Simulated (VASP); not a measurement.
These are PBE GGA, VASP's PBE PAW potentials (set 64) (plane waves; VASP 6.6.1) values and carry that method's errors.

The input files of a VASP run:

**POSCAR**
```
WSe2 monolayer
1
    3.3212407416    -0.0000000000     0.0000000000
   -1.6606203707     2.8762786607    -0.0000000000
   -0.0000000000    -0.0000000000    21.5632068362
W Se
1 2
Direct
  0.6666670000   0.3333330000   0.5000000000
  0.3333330000   0.6666670000   0.5779082896
  0.3333330000   0.6666670000   0.4220917104
```

### INCAR
```
ALGO = Normal
EDIFF = 1E-6
ENCUT = 400
GGA = PE
ISMEAR = 0
LASPH = T
LCHARG = F
LMAXMIX = 6
LORBIT = 11
LREAL = F
LVHAR = T
LWAVE = T
NELM = 100
NELMIN = 4
PREC = Normal
SIGMA = 0.05
SYSTEM = WSe2 monolayer
```

**KPOINTS**
```
kpoints
0
gamma
 12 12 1
```

POTCAR, in this order: W_sv Se (PBE.64 set). Program: vasp_std. Read from the step before: WAVECAR.

Output

OSZICAR:
```
       N       E                     dE             d eps       ncg     rms          rms(c)
DAV:   1    -0.216229949943E+02   -0.21623E+02   -0.50168E-05   641   0.634E-02    0.682E-04
DAV:   2    -0.216229949789E+02    0.15393E-07   -0.45022E-08   419   0.136E-03    0.314E-04
DAV:   3    -0.216229949714E+02    0.74897E-08   -0.90637E-09   323   0.715E-04    0.115E-04
DAV:   4    -0.216229949677E+02    0.37157E-08   -0.31363E-09   323   0.379E-04
   1 F= -.21622995E+02 E0= -.21622995E+02  d E =-.253137E-34
```

File OUTCAR:
```
------------------------ aborting loop because EDIFF is reached ----------------------------------------
  FORCE on cell =-STRESS in cart. coord.  units (eV):
  Direction    XX          YY          ZZ          XY          YZ          ZX
  --------------------------------------------------------------------------------------
  Total        0.0140222      0.0140222      0.0057583      0.0000000     -0.0000000      0.0000000
  in kB        0.1090643      0.1090642      0.0447877      0.0000000     -0.0000000      0.0000000
  external PRESSURE =       0.0876387 kB  Pullay stress =       0.0000000 kB
  volume of cell :      205.99
      direct lattice vectors                 reciprocal lattice vectors
     3.321240742  0.000000000  0.000000000     0.301092296  0.173835730  0.000000000
    -1.660620371  2.876278661  0.000000000     0.000000000  0.347671460  0.000000000
     0.000000000  0.000000000 21.563206836     0.000000000  0.000000000  0.046375291
 POSITION                                       TOTAL-FORCE (eV/Angst)
 -----------------------------------------------------------------------------------
      1.66062      0.95876     10.78160        -0.000000     -0.000000      0.000000
     -0.00000      1.91752     12.46156         0.000000      0.000000      0.010173
     -0.00000      1.91752      9.10165         0.000000      0.000000     -0.010173
 -----------------------------------------------------------------------------------
    total drift:                               -0.000803      0.000466      0.000000
  FREE ENERGIE OF THE ION-ELECTRON SYSTEM (eV)
  ---------------------------------------------------
  free  energy   TOTEN  =       -21.6229949677 eV

  energy  without entropy=      -21.6229949677  energy(sigma->0) =      -21.62299497

 total charge

# of ion       s       p       d       tot
------------------------------------------
    1        2.306   6.268   3.349  11.924
    2        1.474   2.346   0.066   3.885
    3        1.474   2.346   0.066   3.885
--------------------------------------------------
tot          5.254  10.960   3.480  19.694
```
(Selected blocks of OUTCAR.)

The cell is a sheet with vacuum, built from WSe2 (2H layered).
